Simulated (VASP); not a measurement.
VASP runs on Rh (fcc) share one base input (PBE GGA, plane waves, VASP's PBE PAW potentials (set 64)) and change the settings named in each case.

INCAR:
```
# general
SYSTEM =Rh
PREC   =Accurate
ENCUT  =400
LREAL  =F
LASPH  =T

# electronic loop
EDIFF  =1E-6
NELM   =100
ALGO   =Normal
LMAXMIX=4

# smearing
ISMEAR =1
SIGMA  =0.1

# functional
GGA    =PE

# ions
ISIF   =2

# output
LWAVE  =F
LCHARG =F
```

### KPOINTS
```
Regular mesh
0
G
 15 15 15
```

### POSCAR
```
Rh
1.0
  0.0000000000   1.9380000000   1.9380000000
  1.9380000000   0.0000000000   1.9380000000
  1.9380000000   1.9380000000   0.0000000000
Rh
1
Cart
  0.0000000000   0.0000000000   0.0000000000
```

POTCAR, in this order: Rh_pv (PBE.64 set). Program: vasp_std.

```json
[
 {"change": "base run", "pressure (GPa)": "-9.69", "electronic steps": "11"},
 {"change": "AMIX = 1.0, BMIX = 1.0, IMIX = 4", "pressure (GPa)": "-9.67", "electronic steps": "12"},
 {"change": "AMIX = 0.05, BMIX = 1.0, IMIX = 1", "pressure (GPa)": "-9.09", "electronic steps": "?"},
 {"change": "AMIX = 0.6, BMIX = 0.0001, IMIX = 4", "pressure (GPa)": "-9.64", "electronic steps": "11"},
 {"change": "AMIX = 0.2, BMIX = 3.0, IMIX = 4", "pressure (GPa)": "-9.89", "electronic steps": "14"},
 {"change": "AMIX = 0.6, BMIX = 0.0001, IMIX = 1", "pressure (GPa)": "-9.89", "electronic steps": "17"}
]
```

Problem. Complete the blanks.

Solution. 
- AMIX = 0.05, BMIX = 1.0, IMIX = 1, electronic steps: 79

Left out are runs that ran out of time, are held back, or changed the cell or the kind of run, fixed moments of cells without a moment, rows past the twelfth, gaps on odd meshes, pressures of charged cells and columns that move by less than the noise.

The compound is Rh in the fcc structure. The cell was not relaxed at this level. Mixing settings change the path to self-consistency, not the converged ground state: the spread in pressure is leftover convergence error at EDIFF = 1E-6, not a physical effect.
